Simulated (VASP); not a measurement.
The system is Fe3Cl.

```
Fe Cl
1.0
     0.00000    3.42700    3.42700
     3.42700    0.00000    3.42700
     3.42700    3.42700    0.00000
Fe Cl
3 1
Cartesian
  5.1405 5.1405 5.1405
  1.7135 1.7135 1.7135
  0.0000 0.0000 0.0000
  3.4270 3.4270 3.4270
```

The cell was built by a generator and needn't be a form met in nature.

* Program: VASP 6.6.1
* Task: relaxation of cell and atoms
* Functional: PBE
* Potentials or basis: VASP PAW PBE potentials, release 64 (Fe, Cl)
* Cutoff: 600 eV
* k mesh: 7 × 7 × 7
* Occupations: gaussian, width 0.05 eV
* Spin: collinear spin, ferromagnetic start
* Starting moments: [3.0, 3.0, 3.0, 0.0] μB

At the start: pressure -16.0 GPa; volume 20.12 Å³/atom.

Where does the relaxation end?

Over 5 steps the energy falls by 484.7 meV/atom and the volume is 13.35 Å³/atom (-33.6 %); space group Fm-3m (No. 225, to 0.05 Å); moment 8.13 μB per cell.

Step by step:
| step | energy change (eV) | largest force (eV/Å) | pressure (GPa) | volume (Å³) |
| --- | --- | --- | --- | --- |
| 1 | 0.0000 | 0.0000 | -16.05 | 80.50 |
| 2 | -1.7674 | 0.0000 | -7.86 | 59.22 |
| 3 | -1.9383 | 0.0000 | -0.61 | 53.64 |
| 4 | -1.9387 | 0.0000 | 0.35 | 53.17 |
| 5 | -1.9388 | 0.0000 | -0.13 | 53.42 |

Final structure:
```
Fe Cl
1.0
     0.00000    2.98914    2.98914
     2.98914    0.00000    2.98914
     2.98914    2.98914    0.00000
Fe Cl
3 1
Direct
  0.75000 0.75000 0.75000
  0.25000 0.25000 0.25000
  0.00000 0.00000 0.00000
  0.50000 0.50000 0.50000
```

Caveat: the volume moved by over 15 % at a fixed basis, so the end points are rough; only a ferromagnetic start was run, and an antiferromagnetic order may lie lower in energy.

Run time: the PBE cell relaxation behind this (4 atoms in its input) took 4.3 min of wall time on one MPI rank of Intel Xeon 6975P-C (Granite Rapids). Command: `mpirun -np 1 vasp_std > vasp.out`. The host was shared with other jobs.
